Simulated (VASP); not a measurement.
Input:

```
CSi
1.0
    8.75833     0.00000     0.00000
    0.00000     8.75833     0.00000
    0.00000     0.00000     8.75833
Si C
31 31
Direct
  0.50000   0.00000   0.00000
  0.75000   0.25000   0.00000
  0.75000   0.00000   0.25000
  0.00000   0.00000   0.00000
  0.25000   0.25000   0.00000
  0.50000   0.50000   0.00000
  0.75000   0.75000   0.00000
  0.25000   0.00000   0.25000
  0.50028   0.25549   0.24733
  0.75262   0.49853   0.24981
  0.50000   0.00000   0.50000
  0.74492   0.25149   0.49526
  0.75000   0.00000   0.75000
  0.00000   0.50000   0.00000
  0.25000   0.75000   0.00000
  0.00000   0.25000   0.25000
  0.25496   0.49570   0.25378
  0.50335   0.75229   0.25007
  0.00000   0.00000   0.50000
  0.24450   0.25101   0.50220
  0.74581   0.74749   0.50173
  0.25000   0.00000   0.75000
  0.50267   0.24790   0.74653
  0.75117   0.49541   0.75555
  0.00000   0.75000   0.25000
  0.00000   0.50000   0.50000
  0.25185   0.74825   0.49740
  0.00000   0.25000   0.75000
  0.25178   0.50104   0.75452
  0.49865   0.74532   0.74511
  0.00000   0.75000   0.75000
  0.62500   0.12500   0.12500
  0.87500   0.37500   0.12500
  0.87500   0.12500   0.37500
  0.12500   0.12500   0.12500
  0.37500   0.37500   0.12500
  0.62500   0.62500   0.12500
  0.87500   0.87500   0.12500
  0.37500   0.12500   0.37500
  0.87500   0.62500   0.37500
  0.62500   0.12500   0.62500
  0.87500   0.37500   0.62500
  0.87500   0.12500   0.87500
  0.12500   0.62500   0.12500
  0.37500   0.87500   0.12500
  0.12500   0.37500   0.37500
  0.37400   0.62690   0.36971
  0.62500   0.87500   0.37500
  0.12500   0.12500   0.62500
  0.37341   0.37665   0.62191
  0.62331   0.62735   0.62905
  0.87500   0.87500   0.62500
  0.37500   0.12500   0.87500
  0.62500   0.37500   0.87500
  0.87500   0.62500   0.87500
  0.12500   0.87500   0.37500
  0.12500   0.62500   0.62500
  0.37500   0.87500   0.62500
  0.12500   0.37500   0.87500
  0.37500   0.62500   0.87500
  0.62500   0.87500   0.87500
  0.12500   0.87500   0.87500
```

Computed with PBE GGA, VASP's PBE PAW potentials (set 64) (plane waves; VASP 6.6.1). Numerical set-up: PREC = Normal, LREAL = Auto, ISYM = 0, EDIFF = 1E-5, 400 eV cut-off, 1×1×1 Γ-centred mesh, Gaussian smearing of 0.050 eV, potentials Si C.

At this cut-off the stress carries a Pulay error, which pulls relaxed volumes low. The supercell is sampled at Γ alone, which is coarse: total energies, pressure and levels can be off, energies of defects by several tenths of an eV.

The ions are relaxed. Predict the relaxed structure.

```
CSi
1.0
    8.75833     0.00000     0.00000
    0.00000     8.75833     0.00000
    0.00000     0.00000     8.75833
Si C
31 31
Direct
  0.49978   0.99999   0.99993
  0.75036   0.24953   0.99839
  0.75027   0.99818   0.24965
  0.00046   0.99946   0.99945
  0.25054   0.24907   0.99920
  0.49996   0.49991   0.99868
  0.75094   0.74955   0.99917
  0.25033   0.99944   0.24904
  0.49939   0.24624   0.24650
  0.75368   0.50062   0.24617
  0.49981   0.99843   0.50000
  0.75340   0.24658   0.50003
  0.75073   0.99940   0.74935
  0.00003   0.50011   0.00001
  0.25004   0.74987   0.00039
  0.00171   0.24956   0.24961
  0.25159   0.50026   0.25262
  0.49974   0.74837   0.25257
  0.99981   0.00002   0.50013
  0.25153   0.25263   0.50034
  0.74716   0.74828   0.50041
  0.25003   0.00019   0.74976
  0.49966   0.25273   0.74825
  0.74722   0.50018   0.74838
  0.00058   0.74954   0.24920
  0.00134   0.49998   0.50001
  0.25143   0.74860   0.50090
  0.00048   0.24904   0.74949
  0.25135   0.50112   0.74854
  0.49879   0.74852   0.74868
  0.99972   0.74993   0.74979
  0.62685   0.12492   0.12506
  0.87499   0.37305   0.12500
  0.87490   0.12502   0.37297
  0.12558   0.12465   0.12437
  0.37705   0.37563   0.12619
  0.62430   0.62296   0.12600
  0.87539   0.87433   0.12451
  0.37691   0.12613   0.37580
  0.87364   0.62291   0.37580
  0.62420   0.12630   0.62273
  0.87368   0.37570   0.62288
  0.87525   0.12450   0.87435
  0.12428   0.62444   0.12437
  0.37549   0.87570   0.12430
  0.12529   0.37447   0.37454
  0.36355   0.63648   0.36491
  0.62539   0.87453   0.37453
  0.12416   0.12422   0.62450
  0.36343   0.36519   0.63653
  0.63474   0.63636   0.63662
  0.87560   0.87564   0.62447
  0.37551   0.12421   0.87548
  0.62552   0.37443   0.87475
  0.87577   0.62441   0.87552
  0.12358   0.87639   0.37533
  0.12426   0.62547   0.62527
  0.37446   0.87558   0.62537
  0.12360   0.37529   0.87622
  0.37450   0.62533   0.87584
  0.62460   0.87633   0.87618
  0.12495   0.87495   0.87496
```

How much energy does the relaxation gain?

The energy (σ→0) changes by -13.9 meV/atom, in 12 ionic steps.

| step | E(σ→0) (eV) | max force (eV/Å) | pressure (GPa) | volume (Å³) |
|---|---|---|---|---|
| 1 | -455.7265 | 2.107 | -2.04 | 671.84 |
| 2 | -456.2680 | 1.584 | -1.54 | 671.84 |
| 3 | -456.3822 | 0.907 | -1.81 | 671.84 |
| 4 | -456.5082 | 0.441 | -1.44 | 671.84 |
| 5 | -456.5082 | 0.432 | -1.43 | 671.84 |
| 6 | -456.5643 | 0.206 | -1.20 | 671.84 |
| 7 | -456.5643 | 0.214 | -1.19 | 671.84 |
| 8 | -456.5828 | 0.107 | -1.09 | 671.84 |
| 9 | -456.5828 | 0.111 | -1.09 | 671.84 |
| 10 | -456.5876 | 0.060 | -1.07 | 671.84 |
| 11 | -456.5876 | 0.061 | -1.07 | 671.84 |
| 12 | -456.5888 | 0.030 | -1.06 | 671.84 |

The cell is a supercell with a defect, built from SiC (zinc blende): vac_Si-vac_C. The run is not spin-polarised, so no state with unpaired spins was tried.
